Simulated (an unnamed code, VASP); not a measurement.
# Cross-check of Mo4CO (CO/Mo(110)) between VASP and the unnamed code, part 2 of 3

One calculation is typed for both programs; each brings its own data sets. How far apart do they land? Of the first pair: The structure shown is the start of the unnamed-code relaxation below; VASP solves that cell, so the two are compared at the walk's first step.

VASP 6.6.1 and the unnamed code.

So far: Set-up; the unnamed code: relaxation, RPBE.

**3. VASP: single point, RPBE, start cell, pair 1**

Level of this step: RPBE, no spin polarisation; plane waves and PAW (Mo_sv, C, O) (VASP).

The same cell, functional, mesh and smearing now go to VASP, with its own data sets.

Lines of VASP's logs that name or quote its potential files are left out.

Contents of INCAR:

```
SYSTEM = Mo4CO
PREC = Accurate
ENCUT = 520
EDIFF = 1E-06
NELM = 120
ISMEAR = -1
SIGMA = 0.1
LREAL = .FALSE.
ALGO = Normal
GGA = RP
NBANDS = 40
LASPH = .TRUE.
LORBIT = 11
LWAVE = .FALSE.
LCHARG = .FALSE.
ISIF = 2
LDIPOL = .TRUE.
IDIPOL = 3
DIPOL = 0.5 0.5 0.52
LVHAR = .TRUE.
GGA_COMPAT = .FALSE.
NELMDL = -8
KPAR = 4
```

Contents of POSCAR:

```
Mo4CO
1.0
    2.2273863607     -1.5750000000      0.0000000000
    2.2273863607      1.5750000000      0.0000000000
    0.0000000000      0.0000000000     27.4993094706
Mo C O
4 1 1
Direct
    0.0000000000      0.0000000000      0.3272809453
    0.5000000000      0.5000000000      0.4082788338
    0.0000000000      0.0000000000      0.4908119971
    0.5000000000      0.5000000000      0.5695848478
    0.0000000000      0.0000000000      0.6305361601
    0.0000000000      0.0000000000      0.6727190375
```

Contents of KPOINTS:

```
Automatic mesh
0
Gamma
12 12 1
0 0 0
```

Potentials, in the order of the species: Mo_sv, C and O (PBE family, release 64).

Launch:

```bash
> mpirun -np 4 vasp_std
```

Numbers of over 12 decimals in the logs are rounded to 6 here.

What it wrote:

```text
[banner, memory and clock lines left out]
running    4 mpi-ranks, on    1 nodes
 distrk:  each k-point on    1 cores,    4 groups
 distr:  one band on    1 cores,    1 groups

 POSCAR found type information on POSCAR MoC O
 POSCAR found :  3 types and       6 ions
|                                                                             |
|               ----> ADVICE to this user running VASP <----                  |
|                                                                             |
|     You enforced a specific xc type in the INCAR file but a different       |
|     [... a line on the potential file left out ...]
|     I HOPE YOU KNOW WHAT YOU ARE DOING!                                     |
|                                                                             |

 LDA part: xc-table for (Slater+PW92), standard interpolation
 POSCAR, INCAR and KPOINTS ok, starting setup
 FFT: planning ... GRIDC
 FFT: planning ... GRID_SOFT
 FFT: planning ... GRID
 WAVECAR not read
 entering main loop
       N       E                     dE             d eps       ncg     rms          rms(c)
DAV:   1     0.698309057429E+03    0.69831E+03   -0.41382E+04  4336   0.151E+03
DAV:   2    -0.273909264660E+02   -0.72570E+03   -0.70753E+03  4096   0.449E+02
DAV:   3    -0.573401536301E+02   -0.29949E+02   -0.29079E+02  4488   0.822E+01
DAV:   4    -0.582623610707E+02   -0.92221E+00   -0.90717E+00  4376   0.121E+01
DAV:   5    -0.582978368845E+02   -0.35476E-01   -0.35355E-01  4568   0.193E+00
DAV:   6    -0.582991098806E+02   -0.12730E-02   -0.12720E-02  4504   0.308E-01
DAV:   7    -0.582991556668E+02   -0.45786E-04   -0.45775E-04  4184   0.499E-02
DAV:   8    -0.582991582327E+02   -0.25660E-05   -0.25654E-05  3496   0.100E-02    0.288E+01
DAV:   9    -0.940200385958E+02   -0.35721E+02   -0.21525E+02  5248   0.560E+01    0.443E+01
DAV:  10    -0.730873374157E+02    0.20933E+02   -0.72941E+02  5432   0.557E+01    0.330E+01
DAV:  11    -0.574122542435E+02    0.15675E+02   -0.16506E+02  4712   0.420E+01    0.115E+01
DAV:  12    -0.577362059011E+02   -0.32395E+00   -0.33777E+01  4520   0.281E+01    0.123E+01
DAV:  13    -0.552521303551E+02    0.24841E+01   -0.20487E+01  4448   0.139E+01    0.842E+00
DAV:  14    -0.549954254752E+02    0.25670E+00   -0.17577E+00  4360   0.571E+00    0.727E+00
[...]
DAV:  30    -0.542110597156E+02   -0.21515E-04   -0.10610E-05  3704   0.169E-02    0.423E-02
DAV:  31    -0.542110572320E+02    0.24837E-05   -0.42118E-05  3944   0.277E-02    0.243E-02
DAV:  32    -0.542110605925E+02   -0.33605E-05   -0.22499E-05  4120   0.221E-02    0.120E-02
DAV:  33    -0.542110701214E+02   -0.95290E-05   -0.49947E-06  3680   0.129E-02    0.547E-03
DAV:  34    -0.542110778202E+02   -0.76988E-05   -0.54578E-06  3944   0.132E-02    0.476E-03
DAV:  35    -0.542110805744E+02   -0.27541E-05   -0.88707E-07  2464   0.582E-03    0.357E-03
DAV:  36    -0.542110819642E+02   -0.13898E-05   -0.36254E-07  2088   0.286E-03    0.236E-03
DAV:  37    -0.542110829327E+02   -0.96848E-06   -0.19468E-07  2040   0.184E-03
   1 F= -.54211083E+02 E0= -.54149743E+02  d E =-.122679E+00
```

Parts of OUTCAR (step 3):

```text
ion  position               nearest neighbor table
   1  0.000  0.000  0.327-   2 2.73   2 2.73   2 3.15   2 3.15
   2  0.500  0.500  0.408-   1 2.73   1 2.73   3 2.76   3 2.76   1 3.15   1 3.15   3 3.18   3 3.18

  LATTYP: Found a base centered orthorhombic cell.
 ALAT       =     3.1500000000
 B/A-ratio  =     1.4142135623
 C/A-ratio  =     8.7299395145

 Subroutine GETGRP returns: Found  4 space group operations
 (whereof  4 operations were pure point group operations)

The static configuration has the point symmetry C_2v.

 Found     43 irreducible k-points:

   k-points           NKPTS =     43   k-points in BZ     NKDIM =     43   number of bands    NBANDS=     40

   dimension x,y,z NGX =    20 NGY =   20 NGZ =  210
   dimension x,y,z NGXF=    40 NGYF=   40 NGZF=  420

   ENCUT  =  520.0 eV  38.22 Ry    6.18 a.u.   5.07  5.07 51.13*2*pi/ulx,y,z

   NELECT =      66.0000    total number of electrons

 k-points in reciprocal lattice and weights: Automatic mesh
   0.00000000  0.00000000  0.00000000       0.007
   0.08333333  0.00000000  0.00000000       0.028
   0.16666667  0.00000000  0.00000000       0.028
   0.25000000  0.00000000  0.00000000       0.028
   0.33333333  0.00000000  0.00000000       0.028
   0.41666667  0.00000000  0.00000000       0.028
   0.50000000  0.00000000  0.00000000       0.014
   0.08333333  0.08333333  0.00000000       0.014
   0.16666667  0.08333333  0.00000000       0.028
[...]
-0.41666667  0.41666667  0.00000000       0.014
   0.50000000  0.50000000  0.00000000       0.007

 dipolmoment           0.000000      0.000000      0.093779 electrons x Angstroem

 average (electrostatic) potential at core
       1 -80.7052       2 -80.8931       3 -80.8226       4 -80.8195       5 -55.5880
       6 -76.0671

 E-fermi :   1.0835

 k-point     1 :       0.0000    0.0000    0.0000
  band No.  band energies     occupation
    ...
     30      -0.3642      2.00000
     31      -0.3272      2.00000
     32       0.0820      1.99991
     33       0.4651      1.99589
     34       1.1638      0.61855
     35       1.8279      0.00117
     36       2.0928      0.00008
     37       2.4192      0.00000
     38       2.5120      0.00000
     39       2.7726      0.00000
    ...

 k-point     2 :       0.0833    0.0000    0.0000
  band No.  band energies     occupation
    ...
     29      -0.5655      2.00000
     30      -0.5304      2.00000
     31      -0.3246      2.00000
     32       0.1495      1.99982
     33       0.2095      1.99968
     34       1.2513      0.31457
     35       1.4765      0.03854
     36       1.9630      0.00030
     37       2.2464      0.00002
     38       2.4010      0.00000
    ...

 k-point     3 :       0.1667    0.0000    0.0000
  band No.  band energies     occupation
    ...
     30      -0.7514      2.00000
     31      -0.4784      2.00000
     32       0.1462      1.99983
     33       0.2583      1.99948
     34       0.8220      1.86360
     35       1.7895      0.00172
     36       1.9957      0.00022
     37       2.1004      0.00008
     38       2.3204      0.00001
     39       2.4357      0.00000
    ...

  Total        2.4119558     -0.1471635      2.2675051      0.0000000      0.0000000      0.0000000
  in kB       20.0286659     -1.2220325     18.8291608      0.0000000      0.0000000      0.0000000
  external PRESSURE =      12.5452647 kB  Pullay stress =       0.0000000 kB

  energy-cutoff  :      520.00
  volume of cell :      192.94
      direct lattice vectors                 reciprocal lattice vectors
     2.227386361 -1.575000000  0.000000000     0.224478343 -0.317460317  0.000000000
     2.227386361  1.575000000  0.000000000     0.224478343  0.317460317  0.000000000
     0.000000000  0.000000000 27.499309471     0.000000000  0.000000000  0.036364549

 POSITION                                       TOTAL-FORCE (eV/Angst)
 -----------------------------------------------------------------------------------
      0.00000      0.00000      9.00000        -0.000000      0.000000      0.373262
      2.22739      0.00000     11.22739        -0.000000      0.000000     -0.406008
      0.00000      0.00000     13.49699        -0.000000      0.000000     -0.659876
      2.22739      0.00000     15.66319        -0.000000      0.000000      1.206864
      0.00000      0.00000     17.33931         0.000000      0.000000     -2.637374
      0.00000      0.00000     18.49931         0.000000      0.000000      2.123131
 -----------------------------------------------------------------------------------
    total drift:                               -0.000000      0.000000      0.001103

  FREE ENERGIE OF THE ION-ELECTRON SYSTEM (eV)
  ---------------------------------------------------
  free  energy   TOTEN  =       -54.2110829327 eV

  energy  without entropy=      -54.0884039920  energy(sigma->0) =      -54.14974346

 vacuum level on the upper side and lower side of the slab         7.982         5.563

 total charge
# of ion       s       p       d       tot
------------------------------------------
    1        2.369   6.130   3.882  12.381
    2        2.375   6.201   3.888  12.465
    3        2.375   6.205   3.925  12.506
    4        2.336   6.193   3.976  12.506
    5        0.938   1.601   0.000   2.539
    6        1.626   3.532   0.000   5.158
--------------------------------------------------
tot         12.020  29.863  15.671  57.555

[... 3 further parts left out ...]
```

This run has no spin polarisation, so a moment on Mo, if there is one, isn't seen.

**4. Comparison**

Known differences besides the potentials themselves: the cutoff is 420 eV in the unnamed code and 520 eV in VASP; the unnamed code makes its cores anew for this functional, VASP keeps those of its PBE data sets. Total energies have different zeros and are not compared.

Forces (eV/Å; atoms numbered as in POSCAR):

| atom | unnamed code x, y, z | VASP x, y, z |
| --- | --- | --- |
| Mo1 | 0.000, 0.000, 0.394 | 0.000, 0.000, 0.373 |
| Mo2 | 0.000, 0.000, -0.404 | 0.000, 0.000, -0.406 |
| Mo3 | 0.000, 0.000, -0.656 | 0.000, 0.000, -0.660 |
| Mo4 | 0.000, 0.000, 1.190 | 0.000, 0.000, 1.207 |
| C5 | 0.000, 0.000, -1.828 | 0.000, 0.000, -2.637 |
| O6 | 0.000, 0.000, 1.304 | 0.000, 0.000, 2.123 |

The forces differ by 272 meV/Å r.m.s., which is 31.2 % of the r.m.s. force of 0.871 eV/Å (both taken over all components). Where the cell holds vacuum, a pressure given here is an average over it and none of the material.

**5. The unnamed code: relaxation, RPBE**

This run makes the geometry at which the two programs are then compared.

The structure compared here is the end of the unnamed-code relaxation.

This is the run of step 2 again, met here at its other cell.

**6. VASP: single point, RPBE, relaxed atoms in a fixed cell, pair 2**

The same cell, functional, mesh and smearing now go to VASP, with its own data sets.

Edit INCAR of step 3 so:

```diff
@@ -18,3 +18,3 @@
 IDIPOL = 3
-DIPOL = 0.5 0.5 0.52
+DIPOL = 0.5 0.5 0.521
 LVHAR = .TRUE.
```

Contents of POSCAR:

```
Mo4CO
1.0
    2.2273863607     -1.5750000000      0.0000000000
    2.2273863607      1.5750000000      0.0000000000
    0.0000000000      0.0000000000     27.4993094706
Mo C O
4 1 1
Direct
    0.0000000000      0.0000000000      0.3272809453
    0.5000000000      0.5000000000      0.4082788469
    0.0000000000      0.0000000000      0.4905311592
    0.5000000000      0.5000000000      0.5726608520
    0.0000000000      0.0000000000      0.6304266200
    0.0000000000      0.0000000000      0.6732654511
```

KPOINTS is that of step 3.

Launch:

```bash
> mpirun -np 4 vasp_std
```

What it wrote:

```text
[banner, memory and clock lines left out]
running    4 mpi-ranks, on    1 nodes
[...]
[... a notice as in an earlier step ...]

 LDA part: xc-table for (Slater+PW92), standard interpolation
 POSCAR, INCAR and KPOINTS ok, starting setup
[...]
entering main loop
       N       E                     dE             d eps       ncg     rms          rms(c)
DAV:   1     0.697410187882E+03    0.69741E+03   -0.41357E+04  4336   0.151E+03
DAV:   2    -0.267704174760E+02   -0.72418E+03   -0.70626E+03  4056   0.449E+02
DAV:   3    -0.575462543673E+02   -0.30776E+02   -0.29823E+02  4496   0.824E+01
DAV:   4    -0.585024627097E+02   -0.95621E+00   -0.94102E+00  4384   0.123E+01
[...]
DAV:  34    -0.542914007366E+02   -0.28905E-05   -0.24947E-07  2104   0.198E-03    0.315E-03
DAV:  35    -0.542914031782E+02   -0.24416E-05   -0.47385E-07  2256   0.288E-03    0.160E-03
DAV:  36    -0.542914040511E+02   -0.87289E-06   -0.42212E-07  2080   0.281E-03
   1 F= -.54291404E+02 E0= -.54229891E+02  d E =-.123025E+00
```

Parts of OUTCAR (step 6):

```text
  Total        1.7106831     -0.0961869      0.0106280      0.0000000      0.0000000      0.0000000
  in kB       14.2053600     -0.7987277      0.0882540      0.0000000      0.0000000      0.0000000
  external PRESSURE =       4.4982954 kB  Pullay stress =       0.0000000 kB

 POSITION                                       TOTAL-FORCE (eV/Angst)
 -----------------------------------------------------------------------------------
      0.00000      0.00000      9.00000        -0.000000      0.000000      0.394245
      2.22739      0.00000     11.22739         0.000000      0.000000     -0.409726
      0.00000      0.00000     13.48927        -0.000000      0.000000     -0.006699
      2.22739      0.00000     15.74778        -0.000000      0.000000      0.012613
      0.00000      0.00000     17.33630        -0.000000      0.000000     -0.714596
      0.00000      0.00000     18.51433        -0.000000      0.000000      0.724163
 -----------------------------------------------------------------------------------
    total drift:                               -0.000000      0.000000     -0.000251

  FREE ENERGIE OF THE ION-ELECTRON SYSTEM (eV)
  ---------------------------------------------------
  free  energy   TOTEN  =       -54.2914040511 eV

  energy  without entropy=      -54.1683787175  energy(sigma->0) =      -54.22989138

[... 2 parts as in an earlier step ...]

[... 1 further part left out ...]
[key lines of the parts left out:]
E-fermi :   0.9879
```

**7. Side by side**

Both answers:

| quantity | unnamed code | VASP | difference |
| --- | --- | --- | --- |
| work function, lower of the two faces (eV) | 4.48 | 4.47 | 0.00 |
| work function, higher of the two faces (eV) | 7.09 | 7.16 | -0.07 |

Forces (eV/Å; atoms numbered as in POSCAR):

| atom | unnamed code x, y, z | VASP x, y, z |
| --- | --- | --- |
| Mo1 | 0.000, 0.000, 0.415 | 0.000, 0.000, 0.394 |
| Mo2 | 0.000, 0.000, -0.408 | 0.000, 0.000, -0.410 |
| Mo3 | 0.000, 0.000, -0.009 | 0.000, 0.000, -0.007 |
| Mo4 | 0.000, 0.000, -0.001 | 0.000, 0.000, 0.013 |
| C5 | 0.000, 0.000, -0.009 | 0.000, 0.000, -0.715 |
| O6 | 0.000, 0.000, 0.012 | 0.000, 0.000, 0.724 |

The forces differ by 236 meV/Å r.m.s., which is 86.1 % of the r.m.s. force of 0.275 eV/Å (both taken over all components). Where the cell holds vacuum, a pressure given here is an average over it and none of the material.

(Part 2 of 3 ends here.)

[Lines on the potential files, build, host, timing and source positions are cut from VASP's logs without a mark.]

[Logs are printed without paths, hosts, clocks, repeated set-up lines and the standing remarks that a program may print on its own settings, such as how far it seeks lower states.]

[Hosts, paths, dates, database ids (printed as entryN), source tags and the programs' standing remarks are cut or masked in the printed files.]

[VASP runs that did not converge can be left out without a line of their own.]
